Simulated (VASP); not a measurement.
# InAgI2 (P-3m1) in VASP: relaxation of cell and atoms with RPBE

Aim: the relaxation of cell and atoms of InAgI2 with RPBE.

Everything below comes from runs of VASP 6.6.1. Logs are shortened: lines on timing, memory, paths and dates and some standing lists are left out, and cuts for length are marked.

**1. The structure**

Symmetry: P-3m1, No. 164, trigonal system. Conventional cell: a = 4.786 Å, b = 4.786 Å, c = 6.070 Å, α = 90.00°, β = 90.00°, γ = 120.00°. In (site symmetry -3m) has 2 Ag at 3.04 Å and 6 I at 3.21 Å as nearest neighbours. Ag (site symmetry -3m) is surrounded by 2 In at 3.04 Å and 6 I at 3.09 Å. Around I (site symmetry 3m) lie 3 Ag at 3.09 Å and 3 In at 3.21 Å.

The cell was built by a generator and needn't be a form met in nature.

**2. Relaxation of cell and atoms, RPBE**

Input file INCAR:

```
SYSTEM = InAgI2
ALGO = Normal
EDIFF = 1E-7
EDIFFG = -0.005
ENCUT = 600
GGA = RP
IBRION = 2
ISIF = 3
ISMEAR = 0
LASPH = .TRUE.
LCHARG = .FALSE.
LREAL = .FALSE.
LWAVE = .FALSE.
NELM = 100
NSW = 40
PREC = Accurate
SIGMA = 0.05
```

Input file KPOINTS:

```
k-points
0
G
  7 7 5
  0 0 0
```

Input file POSCAR:

```
InAgI2
1.0
    4.7857790600      0.0000000000      0.0000000000
   -2.3928895300      4.1446062500      0.0000000000
    0.0000000000      0.0000000000      6.0701766900
In Ag I
1 1 2
Direct
    0.0000000000      0.0000000000      0.0000000000
    0.0000000000      0.0000000000      0.5000000000
    0.3333333300      0.6666666700      0.2703000000
    0.6666666700      0.3333333300      0.7297000000
```

Potentials or basis: VASP PAW PBE potentials, release 64 (In_d, Ag, I).

Launch:

```sh
cat potpaw_PBE.64/In_d/POTCAR potpaw_PBE.64/Ag/POTCAR potpaw_PBE.64/I/POTCAR > POTCAR
mpirun -np 1 vasp_std > vasp.out
```

OUTCAR:

```text
SYSTEM = InAgI2
   EDIFF = 1E-7
   EDIFFG = -0.005
   ENCUT = 600
   GGA = RP
   IBRION = 2
   ISIF = 3
   ISMEAR = 0
   LASPH = .TRUE.
   LREAL = .FALSE.
   NELM = 100
   NSW = 40
   PREC = Accurate

 ion  position               nearest neighbor table
   1  0.000  0.000  0.000-   2 3.04   2 3.04   4 3.21   3 3.21   4 3.21   3 3.21   4 3.21   3 3.21

   2  0.000  0.000  0.500-   1 3.04   1 3.04   4 3.09   3 3.09   4 3.09   3 3.09   4 3.09   3 3.09

   3  0.333  0.667  0.270-   2 3.09   2 3.09   2 3.09   1 3.21   1 3.21   1 3.21
   4  0.667  0.333  0.730-   2 3.09   2 3.09   2 3.09   1 3.21   1 3.21   1 3.21

  LATTYP: Found a hexagonal cell.
 ALAT       =     4.7857790600
 C/A-ratio  =     1.2683779619

  Lattice vectors:

 A1 = (   4.7857790600,   0.0000000000,   0.0000000000)
 A2 = (  -2.3928895300,   4.1446062500,   0.0000000000)
 A3 = (   0.0000000000,   0.0000000000,   6.0701766900)

Analysis of symmetry for initial positions (statically):
=====================================================================
 Subroutine PRICEL returns:
 Original cell was already a primitive cell.

 Routine SETGRP: Setting up the symmetry group for a
 hexagonal supercell.

 Subroutine GETGRP returns: Found 12 space group operations
 (whereof 12 operations were pure point group operations)
 out of a pool of 24 trial point group operations.

The static configuration has the point symmetry D_3d.

Analysis of symmetry for dynamics (positions and initial velocities):
=====================================================================
 Subroutine PRICEL returns:
 Original cell was already a primitive cell.

 Routine SETGRP: Setting up the symmetry group for a
 hexagonal supercell.

 Subroutine GETGRP returns: Found 12 space group operations
 (whereof 12 operations were pure point group operations)
 out of a pool of 24 trial point group operations.

The dynamic configuration has the point symmetry D_3d.

 Subroutine INISYM returns: Found 12 space group operations
 (whereof 12 operations are pure point group operations),
 and found     1 'primitive' translations

----------------------------------------------------------------------------------------

                                     Primitive cell

  volume of cell :     120.4030

  direct lattice vectors                    reciprocal lattice vectors
     4.785779060  0.000000000  0.000000000     0.208952396  0.120638722  0.000000000
    -2.392889530  4.144606250  0.000000000     0.000000000  0.241277443  0.000000000
     0.000000000  0.000000000  6.070176690     0.000000000  0.000000000  0.164739850

  length of vectors
     4.785779060  4.785779066  6.070176690     0.241277444  0.241277443  0.164739850

  position of ions in fractional coordinates (direct lattice)
     0.000000000  0.000000000  0.000000000
     0.000000000  0.000000000  0.500000000
     0.333333330  0.666666670  0.270300000
     0.666666670  0.333333330  0.729700000

  ion indices of the primitive-cell ions
   primitive index   ion index
                 1           1
                 2           2
                 3           3
                 4           4

----------------------------------------------------------------------------------------

 KPOINTS: k-points

Automatic generation of k-mesh.
 Grid dimensions read from file:
 generate k-points for:    7    7    5

 Generating k-lattice:

  Cartesian coordinates                     Fractional coordinates (reciprocal lattice)
     0.029850342  0.017234103  0.000000000     0.142857143  0.000000000  0.000000000
     0.000000000  0.034468206  0.000000000     0.000000000  0.142857143  0.000000000
     0.000000000  0.000000000  0.032947970     0.000000000  0.000000000  0.200000000

  Length of vectors
     0.034468206  0.034468206  0.032947970

  Shift w.r.t. Gamma in fractional coordinates (k-lattice)
     0.000000000  0.000000000  0.000000000

 Subroutine IBZKPT returns following result:
 ===========================================

 Found     32 irreducible k-points:

 Following reciprocal coordinates:
            Coordinates               Weight
  0.000000  0.000000  0.000000      1.000000
  0.142857  0.000000  0.000000      6.000000
  0.285714  0.000000  0.000000      6.000000
  0.428571  0.000000  0.000000      6.000000
  0.142857  0.142857  0.000000      6.000000
  0.285714  0.142857  0.000000     12.000000
[... 16 lines left out ...]
  0.000000  0.142857  0.400000      6.000000
  0.285714  0.000000  0.400000      6.000000
 [... further k-points ...]
   k-points           NKPTS =     32   k-points in BZ     NKDIM =     32   number of bands    NBANDS=     23
   number of dos      NEDOS =    301   number of ions     NIONS =      4
   total plane-waves  NPLWV =  76800
   dimension x,y,z NGX =    40 NGY =   40 NGZ =   48
   dimension x,y,z NGXF=    80 NGYF=   80 NGZF=   96
   ions per type =               1   1   2
   NGX,Y,Z   is equivalent  to a cutoff of  13.89, 13.89, 13.15 a.u.
   NGXF,Y,Z  is equivalent  to a cutoff of  27.79, 27.79, 26.29 a.u.
 SYSTEM =  InAgI2
   PREC   = accura    normal or accurate (medium, high low for compatibility)
   ISTART =      0    job   : 0-new  1-cont  2-samecut
   ICHARG =      2    charge: 1-file 2-atom 10-const
   ISPIN  =      1    spin polarized calculation?
   LNONCOLLINEAR =      F non collinear calculations
   LSORBIT =      F    spin-orbit coupling
   LASPH  =      T    aspherical Exc in radial PAW
   ENCUT  =  600.0 eV  44.10 Ry    6.64 a.u.   9.56  9.56 12.12*2*pi/ulx,y,z
   NELM   =    100;   NELMIN=  2; NELMDL= -5     # of ELM steps
   EDIFF  = 0.1E-06   stopping-criterion for ELM
   LREAL  =      F    real-space projection
   EDIFFG = -.5E-02   stopping-criterion for IOM
   NSW    =     40    number of steps for IOM
   IBRION =      2    ionic relax: 0-MD 1-quasi-New 2-CG
   NFREE  =      1    steps in history (QN), initial steepest desc. (CG)
   ISIF   =      3    stress and relaxation
   ISYM   =      2    0-nonsym 1-usesym 2-fastsym
   POTIM  = 0.5000    time-step for ionic-motion
   TEBEG  =    0.0;   TEEND  =   0.0 temperature during run
   PSTRESS=    0.0 pullay stress
   NELECT =      38.0000    total number of electrons
   NUPDOWN=      -1.0000    fix difference up-down
   EMIN   =  10.00;   EMAX   =-10.00  energy-range for DOS
   EFERMI =   0.00;   METHOD = LEGACY
   ISMEAR =     0;   SIGMA  =   0.05  broadening in eV -4-tet -1-fermi 0-gaus
   EFERMI_NEDOS =   21; number of points for ismear=-14 and -15
   IALGO  =     38    algorithm
   IMIX   =      4    mixing-type and parameters
     AMIX     =   0.40;   BMIX     =  1.00
     AMIX_MAG =   1.60;   BMIX_MAG =  1.00
  volume/ion in A,a.u.               =      30.10       203.13
  Fermi-wavevector in a.u.,A,eV,Ry     =   1.114612  2.106311 16.903325  1.242359
  Thomas-Fermi vector in A             =   2.251208
   LORBIT       =      0    0 simple, 1 ext, 2 COOP (PROOUT), +10 PAW based schemes
   GGA     = RP    functional components
   LHFCALC =     F    Hartree Fock is set to
   AEXX    =    0.0000 exact exchange contribution
   IVDW    =     0    specifies the selected vdW correction
   LEPSILON=     F    determine dielectric tensor
   LRPA    =     F    only Hartree local field effects (RPA)
 conjugate gradient relaxation of ions
 non-spin polarized calculation
 Gauss-broadening in eV      SIGMA  =   0.05
  energy-cutoff  :      600.00
  volume of cell :      120.40
 maximum number of plane-waves:      4068
 NGX is ok and might be reduce to    40
   NGX = 19   NGY = 19   NGZ = 25

--------------------------------------- Ionic step        1  -------------------------------------------

 number of electron      37.9999991 magnetization

 Free energy of the ion-electron system (eV)
  ---------------------------------------------------
  ext. energy  EPLUGINS =         0.00000000
  ---------------------------------------------------
  free energy    TOTEN  =        -7.33759827 eV

  energy without entropy =       -7.33759827  energy(sigma->0) =       -7.33759827

 E-fermi :   6.1561     XC(G=0):  -9.1853

 val. band max:        5.9092194617   @ k =   0.2857   0.0000   0.2000
 cond. band min:       6.4628632141   @ k =   0.0000   0.0000   0.4000
 fundamental gap:      0.5536437524
 Fermi energy:         6.1560650679

 k-point     1 :       0.0000    0.0000    0.0000
  band No.  band energies     occupation
      1      -8.1920      2.00000
      2      -8.1668      2.00000
      3      -8.1668      2.00000
      4      -8.1319      2.00000
      5      -8.1319      2.00000
      6      -7.7392      2.00000
[... 613 lines left out ...]
     22       9.7408      0.00000
     23       9.9881      0.00000

 [... further k-points ...]

------------------------ aborting loop because EDIFF is reached ----------------------------------------

  FORCE on cell =-STRESS in cart. coord.  units (eV):
  Direction    XX          YY          ZZ          XY          YZ          ZX
  --------------------------------------------------------------------------------------
  -------------------------------------------------------------------------------------
  Total        5.3042986      5.3042986      7.4417884      0.0000000      0.0000000      0.0000000
  in kB       70.5831911     70.5831914     99.0263211      0.0000000      0.0000000      0.0000000
  external PRESSURE =      80.0642345 kB  Pullay stress =       0.0000000 kB
[... 95 lines left out ...]
  FREE ENERGIE OF THE ION-ELECTRON SYSTEM (eV)
  ---------------------------------------------------
  free  energy   TOTEN  =        -8.0601465326 eV

  energy  without entropy=       -8.0601465326  energy(sigma->0) =       -8.06014653

[... ionic steps 4 to 12 ...]

--------------------------------------- Ionic step       13  -------------------------------------------

 number of electron      37.9999989 magnetization

------------------------ aborting loop because EDIFF is reached ----------------------------------------

  FORCE on cell =-STRESS in cart. coord.  units (eV):
  Direction    XX          YY          ZZ          XY          YZ          ZX
  --------------------------------------------------------------------------------------
  -------------------------------------------------------------------------------------
  Total        0.0199525      0.0199525      0.0259290      0.0000000     -0.0000000      0.0000000
  in kB        0.2079497      0.2079497      0.2702377      0.0000000     -0.0000000      0.0000000
  external PRESSURE =       0.2287124 kB  Pullay stress =       0.0000000 kB
[... 61 lines left out ...]
  energy  without entropy=       -8.3608962709  energy(sigma->0) =       -8.36089627

--------------------------------------- Ionic step       15  -------------------------------------------

 number of electron      37.9999989 magnetization

 Free energy of the ion-electron system (eV)
  ---------------------------------------------------
  ext. energy  EPLUGINS =         0.00000000
  ---------------------------------------------------
  free energy    TOTEN  =        -8.36090815 eV

  energy without entropy =       -8.36090815  energy(sigma->0) =       -8.36090815

 E-fermi :   3.2025     XC(G=0):  -8.0148

 val. band max:        2.9546326693   @ k =   0.1429   0.0000   0.4000
 cond. band min:       4.5883083789   @ k =   0.0000   0.0000   0.4000
 fundamental gap:      1.6336757096
 Fermi energy:         3.2024824779

 k-point     1 :       0.0000    0.0000    0.0000
  band No.  band energies     occupation
      1     -10.9044      2.00000
      2     -10.9044      2.00000
      3     -10.8842      2.00000
      4     -10.8796      2.00000
      5     -10.8796      2.00000
      6      -9.1772      2.00000
[... 613 lines left out ...]
     22       6.8874      0.00000
     23       6.9272      0.00000

 [... further k-points ...]

------------------------ aborting loop because EDIFF is reached ----------------------------------------

  FORCE on cell =-STRESS in cart. coord.  units (eV):
  Direction    XX          YY          ZZ          XY          YZ          ZX
  --------------------------------------------------------------------------------------
  -------------------------------------------------------------------------------------
  Total       -0.0140660     -0.0140660     -0.0064524      0.0000000      0.0000000      0.0000000
  in kB       -0.1462290     -0.1462290     -0.0670792      0.0000000      0.0000000      0.0000000
  external PRESSURE =      -0.1198457 kB  Pullay stress =       0.0000000 kB
[... 19 lines left out ...]
  FREE ENERGIE OF THE ION-ELECTRON SYSTEM (eV)
  ---------------------------------------------------
  free  energy   TOTEN  =        -8.3609081534 eV

  energy  without entropy=       -8.3609081534  energy(sigma->0) =       -8.36090815

 reached required accuracy - stopping structural energy minimisation
```

It took 21 min on 1 thread of AMD EPYC 7R13 (Zen 3), shared host; peak memory 0.33 GiB.

What came out:

| Property | Result |
| --- | --- |
| Free energy | -8.3609 eV |
| Relaxed volume | 38.53 Å³/atom |
| Relaxed cell | a = 4.708 Å, b = 4.708 Å, c = 8.028 Å, α = 90.00°, β = 90.00°, γ = 120.00° |
| Space group after relaxing (to 0.05 Å) | P-3m1 (No. 164) |
| Energy gained by relaxing | 255.8 meV/atom |
| Ionic steps | 15 |
| Pressure after relaxing | 0.0 GPa |
| Band gap on the k mesh | 1.63 eV, indirect (least direct gap 1.84 eV) |

The path:
| step | energy change (eV) | largest force (eV/Å) | pressure (GPa) | volume (Å³) |
| --- | --- | --- | --- | --- |
| 1 | 0.0000 | 0.3932 | 8.01 | 120.40 |
| 2 | -0.6995 | 0.2866 | 0.79 | 148.53 |
| 3 | -0.7225 | 0.2644 | 0.11 | 154.05 |
| 4 | -0.7079 | 0.2215 | -0.88 | 165.49 |
| 5 | -0.7260 | 0.2497 | -0.26 | 157.77 |
| 6 | -0.7803 | 0.2359 | -0.25 | 157.74 |
| 7 | -0.9213 | 0.1663 | -0.20 | 157.04 |
| 8 | -1.0165 | 0.0727 | 0.06 | 153.19 |
| 9 | -1.0230 | 0.0109 | -0.03 | 154.35 |
| 10 | -1.0231 | 0.0188 | -0.02 | 154.20 |
| 11 | -1.0230 | 0.0266 | -0.01 | 154.05 |
| 12 | -1.0232 | 0.0170 | 0.01 | 153.89 |
| 13 | -1.0233 | 0.0069 | 0.02 | 153.73 |
| 14 | -1.0233 | 0.0051 | 0.03 | 153.70 |
| 15 | -1.0233 | 0.0020 | -0.01 | 154.12 |

Final structure:
```
In Ag I
1.0
     4.70822    0.00000    0.00000
    -2.35411    4.07743    0.00000
     0.00000    0.00000    8.02794
In Ag I
1 1 2
Cartesian
  0.0000 0.0000 0.0000
  0.0000 0.0000 4.0140
  0.0000 2.7183 2.3318
  2.3541 1.3591 5.6962
```

Caveat: the volume moved by over 15 % at a fixed basis, so the end points are rough; the PAW data sets were made with another functional, which shifts forces and pressure a little; spin-orbit coupling is left out, which moves the levels of the heavy elements; an odd mesh through Γ misses points on the zone boundary, where band edges often lie.

**3. The reference run**

An earlier run on the cell as given: functional PBE; potentials or basis VASP PAW PBE potentials, release 64 (In_d, Ag, I); cutoff 520 eV; k mesh 7 × 7 × 5; occupations fermi-dirac, width 0.05 eV; no spin polarisation.

* Pressure: 6.0 GPa
* Largest force: 0.430 eV/Å
* Band gap on the k mesh: 0.52 eV, indirect (least direct gap 0.87 eV)
